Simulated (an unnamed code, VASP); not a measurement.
# Ag2Pd3 (Ag-Pd-Pd-Pd-Ag stack, (111) layers): VASP beside the unnamed code, part 2 of 3

One calculation is typed for both programs; each brings its own data sets. How far apart do they land? The cell is taken from a series of runs on this material, whose earlier steps may have relaxed, scaled, displaced or heated it; both programs get it as it stands.

VASP 6.6.1 and the unnamed code.

So far: Starting point; VASP: zone-centre phonons, PBEsol.

**2. VASP: zone-centre phonons, PBEsol (continued)**

Level of this step: PBEsol; plane waves and PAW (Ag, Pd) (VASP).

OUTCAR, selected parts (step 2):

```text
ion  position               nearest neighbor table
   1  1.000  0.000  0.130-   3 2.80   3 2.80   3 2.80
   2  0.333  0.667  0.349-   5 2.80   5 2.80   5 2.80
   3  0.333  0.667  0.185-   4 2.76   4 2.76   4 2.76   1 2.80   1 2.80   1 2.80
   4  0.667  0.333  0.239-   3 2.76   3 2.76   3 2.76   5 2.76   5 2.76   5 2.76
   5  1.000  0.000  0.293-   4 2.76   4 2.76   4 2.76   2 2.80   2 2.80   2 2.80

  LATTYP: Found a hexagonal cell.
 ALAT       =     2.7520996306
 C/A-ratio  =    15.1764635971

 Subroutine GETGRP returns: Found 12 space group operations
 (whereof  6 operations were pure point group operations)

The static configuration has the point symmetry C_3v.
 The point group associated with its full space group is D_3d.

 Found      7 irreducible k-points:

   k-points           NKPTS =      7   k-points in BZ     NKDIM =      7   number of bands    NBANDS=     32

   dimension x,y,z NGX =    20 NGY =   20 NGZ =  320
   dimension x,y,z NGXF=    40 NGYF=   40 NGZF=  640

   ENCUT  =  500.0 eV  36.75 Ry    6.06 a.u.   5.02  5.02 76.15*2*pi/ulx,y,z

   NELECT =      52.0000    total number of electrons

 k-points in reciprocal lattice and weights: Automatic mesh
   0.00000000  0.00000000  0.00000000       0.028
   0.16666667 -0.00000000  0.00000000       0.167
   0.33333333 -0.00000000  0.00000000       0.167
   0.50000000 -0.00000000  0.00000000       0.083
   0.16666667  0.16666667  0.00000000       0.167
   0.33333333  0.16666667  0.00000000       0.333
   0.33333333  0.33333333  0.00000000       0.056

 average (electrostatic) potential at core
       1 -79.4719       2 -79.4718       3 -80.7540       4 -80.9688       5 -80.7540

  Total       -0.3813614     -0.3813614      0.0559970      0.0000000      0.0000000      0.0000000
  in kB       -2.2302507     -2.2302507      0.3274779      0.0000000      0.0000000      0.0000000
  external PRESSURE =      -1.3776745 kB  Pullay stress =       0.0000000 kB

  energy-cutoff  :      500.00
  volume of cell :      273.96
      direct lattice vectors                 reciprocal lattice vectors
     2.752099631 -0.000002888  0.000000000     0.363359159  0.209785000  0.000000000
    -1.376047314  2.383389638  0.000000000     0.000000440  0.419570762  0.000000000
     0.000000000  0.000000000 41.767139859     0.000000000  0.000000000  0.023942267

 POSITION                                       TOTAL-FORCE (eV/Angst)
 -----------------------------------------------------------------------------------
      2.75210     -0.00000      5.42709        -0.000000      0.000000     -0.012554
      0.00000      1.58893     14.55648        -0.000000     -0.000000      0.012554
      0.00000      1.58893      7.73778        -0.000000      0.000000      0.007692
      1.37605      0.79446      9.99178         0.000000     -0.000000     -0.000000
      2.75210     -0.00000     12.24579        -0.000000     -0.000000     -0.007692
 -----------------------------------------------------------------------------------
    total drift:                                0.000000      0.000000      0.000184

 Eigenvectors and eigenvalues of the dynamical matrix
 ----------------------------------------------------

   1 f  =    6.462713 THz    40.606421 2PiTHz  215.572889 cm-1    26.727620 meV
             X         Y         Z           dx          dy          dz
      2.752100 -0.000003  5.427088    -0.000000    0.000000   -0.142407
      0.000002  1.588925 14.556482    -0.000000    0.000000   -0.142407
      0.000002  1.588925  7.737782     0.000000   -0.000000    0.489662
      1.376051  0.794461  9.991785    -0.000000    0.000000   -0.692750
      2.752100 -0.000003 12.245788     0.000000   -0.000000    0.489662

   2 f  =    5.049024 THz    31.723955 2PiTHz  168.417320 cm-1    20.881077 meV
             X         Y         Z           dx          dy          dz
      2.752100 -0.000003  5.427088    -0.000000    0.000000   -0.352068
      0.000002  1.588925 14.556482    -0.000000    0.000000    0.352068
      0.000002  1.588925  7.737782     0.000000   -0.000000    0.613228
      1.376051  0.794461  9.991785    -0.000000    0.000000    0.000000
      2.752100 -0.000003 12.245788     0.000000   -0.000000   -0.613228

   3 f  =    3.915689 THz    24.602998 2PiTHz  130.613319 cm-1    16.193980 meV
             X         Y         Z           dx          dy          dz
      2.752100 -0.000003  5.427088     0.000000   -0.000000   -0.527421
      0.000002  1.588925 14.556482     0.000000   -0.000000   -0.527421
      0.000002  1.588925  7.737782    -0.000000    0.000000    0.247486
      1.376051  0.794461  9.991785     0.000000   -0.000000    0.566706
      2.752100 -0.000003 12.245788    -0.000000    0.000000    0.247486

   4 f  =    2.545004 THz    15.990734 2PiTHz   84.892205 cm-1    10.525287 meV
             X         Y         Z           dx          dy          dz
      2.752100 -0.000003  5.427088    -0.113923    0.127453   -0.000000
      0.000002  1.588925 14.556482    -0.113923    0.127453    0.000000
      0.000002  1.588925  7.737782     0.335874   -0.375763   -0.000000
      1.376051  0.794461  9.991785    -0.438798    0.490911    0.000000
      2.752100 -0.000003 12.245788     0.335874   -0.375763    0.000000

   5 f  =    2.545004 THz    15.990734 2PiTHz   84.892205 cm-1    10.525287 meV
             X         Y         Z           dx          dy          dz
      2.752100 -0.000003  5.427088     0.127453    0.113923    0.000000
      0.000002  1.588925 14.556482     0.127453    0.113923   -0.000000
      0.000002  1.588925  7.737782    -0.375763   -0.335874   -0.000000
      1.376051  0.794461  9.991785     0.490911    0.438798   -0.000000
      2.752100 -0.000003 12.245788    -0.375763   -0.335874   -0.000000

   6 f  =    2.177967 THz    13.684569 2PiTHz   72.649153 cm-1     9.007343 meV
             X         Y         Z           dx          dy          dz
      2.752100 -0.000003  5.427088     0.000000    0.000000   -0.613228
      0.000002  1.588925 14.556482    -0.000000   -0.000000    0.613228
      0.000002  1.588925  7.737782    -0.000000   -0.000000   -0.352068
      1.376051  0.794461  9.991785     0.000000    0.000000   -0.000000
      2.752100 -0.000003 12.245788     0.000000    0.000000    0.352068

   7 f  =    2.041492 THz    12.827072 2PiTHz   68.096840 cm-1     8.442928 meV
             X         Y         Z           dx          dy          dz
      2.752100 -0.000003  5.427088    -0.243726    0.272673   -0.000000
      0.000002  1.588925 14.556482     0.243726   -0.272673    0.000000
      0.000002  1.588925  7.737782     0.403308   -0.451209   -0.000000
      1.376051  0.794461  9.991785     0.000000   -0.000000   -0.000000
      2.752100 -0.000003 12.245788    -0.403308    0.451209    0.000000

   8 f  =    2.041492 THz    12.827072 2PiTHz   68.096840 cm-1     8.442928 meV
             X         Y         Z           dx          dy          dz
      2.752100 -0.000003  5.427088    -0.272673   -0.243726   -0.000000
      0.000002  1.588925 14.556482     0.272673    0.243726    0.000000
      0.000002  1.588925  7.737782     0.451209    0.403308   -0.000000
      1.376051  0.794461  9.991785     0.000000    0.000000   -0.000000
      2.752100 -0.000003 12.245788    -0.451209   -0.403308    0.000000

   9 f  =    1.481017 THz     9.305506 2PiTHz   49.401417 cm-1     6.124992 meV
             X         Y         Z           dx          dy          dz
      2.752100 -0.000003  5.427088    -0.340173    0.380572   -0.000000
      0.000002  1.588925 14.556482    -0.340173    0.380572    0.000000
      0.000002  1.588925  7.737782     0.151425   -0.169408    0.000000
      1.376051  0.794461  9.991785     0.408448   -0.456955    0.000000
      2.752100 -0.000003 12.245788     0.151425   -0.169408    0.000000

  10 f  =    1.481017 THz     9.305506 2PiTHz   49.401417 cm-1     6.124992 meV
             X         Y         Z           dx          dy          dz
      2.752100 -0.000003  5.427088    -0.380572   -0.340173    0.000000
      0.000002  1.588925 14.556482    -0.380572   -0.340173   -0.000000
      0.000002  1.588925  7.737782     0.169408    0.151425    0.000000
      1.376051  0.794461  9.991785     0.456955    0.408448    0.000000
      2.752100 -0.000003 12.245788     0.169408    0.151425   -0.000000

  11 f  =    0.718244 THz     4.512862 2PiTHz   23.958051 cm-1     2.970418 meV
             X         Y         Z           dx          dy          dz
      2.752100 -0.000003  5.427088    -0.403302    0.451215   -0.000000
      0.000002  1.588925 14.556482     0.403302   -0.451215   -0.000000
      0.000002  1.588925  7.737782    -0.243722    0.272676   -0.000000
      1.376051  0.794461  9.991785    -0.000000    0.000000   -0.000000
      2.752100 -0.000003 12.245788     0.243722   -0.272676   -0.000000

  12 f  =    0.718244 THz     4.512862 2PiTHz   23.958051 cm-1     2.970418 meV
             X         Y         Z           dx          dy          dz
      2.752100 -0.000003  5.427088    -0.451215   -0.403302    0.000000
      0.000002  1.588925 14.556482     0.451215    0.403302    0.000000
      0.000002  1.588925  7.737782    -0.272676   -0.243722    0.000000
      1.376051  0.794461  9.991785     0.000000   -0.000000    0.000000
      2.752100 -0.000003 12.245788     0.272676    0.243722    0.000000

  13 f/i=    0.000740 THz     0.004650 2PiTHz    0.024685 cm-1     0.003060 meV
             X         Y         Z           dx          dy          dz
      2.752100 -0.000003  5.427088    -0.000000   -0.000000   -0.448940
      0.000002  1.588925 14.556482    -0.000000   -0.000000   -0.448940
      0.000002  1.588925  7.737782    -0.000000   -0.000000   -0.446074
      1.376051  0.794461  9.991785    -0.000000   -0.000000   -0.446029
      2.752100 -0.000003 12.245788    -0.000000   -0.000000   -0.446074

  14 f/i=    0.026804 THz     0.168413 2PiTHz    0.894077 cm-1     0.110851 meV
             X         Y         Z           dx          dy          dz
      2.752100 -0.000003  5.427088     0.337335    0.310531   -0.000000
      0.000002  1.588925 14.556482     0.337335    0.310531   -0.000000
      0.000002  1.588925  7.737782     0.324360    0.298586   -0.000000
      1.376051  0.794461  9.991785     0.321394    0.295856   -0.000000
      2.752100 -0.000003 12.245788     0.324360    0.298586   -0.000000

  15 f/i=    0.026804 THz     0.168413 2PiTHz    0.894077 cm-1     0.110851 meV
             X         Y         Z           dx          dy          dz
      2.752100 -0.000003  5.427088    -0.310531    0.337335   -0.000000
      0.000002  1.588925 14.556482    -0.310531    0.337335   -0.000000
      0.000002  1.588925  7.737782    -0.298586    0.324360   -0.000000
      1.376051  0.794461  9.991785    -0.295856    0.321394   -0.000000
      2.752100 -0.000003 12.245788    -0.298586    0.324360   -0.000000

 ELASTIC MODULI CONTR FROM IONIC RELAXATION (kBar)
 Direction    XX          YY          ZZ          XY          YZ          ZX
 --------------------------------------------------------------------------------
 XX        -157.4042    -69.9971   -270.0788      0.0000     40.7549      0.0001
 YY         -69.9971   -157.4042   -270.0788      0.0000    -40.7549     -0.0001
 ZZ        -270.0788   -270.0788   -641.8498      0.0000      0.0000     -0.0000
 XY           0.0000      0.0000      0.0000    -43.7036     -0.0001     41.4325
 YZ          40.7549    -40.7549      0.0000     -0.0001    -39.6706      0.0000
 ZX           0.0001     -0.0001     -0.0000     41.4325      0.0000    -39.2796
 --------------------------------------------------------------------------------
```

(Continued in part 3 of 3.)

[Lines on the potential files, build, host, timing and source positions are cut from VASP's logs without a mark.]

[Logs are printed without paths, hosts, clocks, repeated set-up lines and the standing remarks that a program may print on its own settings, such as how far it seeks lower states.]

[Hosts, paths, dates, database ids (printed as entryN), source tags and the programs' standing remarks are cut or masked in the printed files.]

[VASP runs that did not converge can be left out without a line of their own.]
